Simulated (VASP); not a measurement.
A 63-atom supercell of SiC (zinc blende) holds B on the C site with a neighbouring Si vacancy in charge state +1. It is relaxed twice, with the total moment held at 0 and at 2 μB. The numbers are results of PBE GGA, VASP's PBE PAW potentials (set 64) (plane waves; VASP), not measurements. Run with PREC = Normal, LREAL = Auto, ISYM = 0, NELECT = 250.0, EDIFF = 1E-5, 400 eV cut-off, 1×1×1 Γ-centred mesh, Gaussian smearing of 0.050 eV, potentials Si C B.

The cell is charged, with a uniform compensating background. The supercell is sampled at Γ alone, which is coarse: total energies, pressure and levels can be off, energies of defects by several tenths of an eV.

Q: Which spin state lies lower, and by how much?

A: The state with 0 μB lies lower, by 0.60 eV.

The cell is a supercell with a defect, built from SiC (zinc blende).
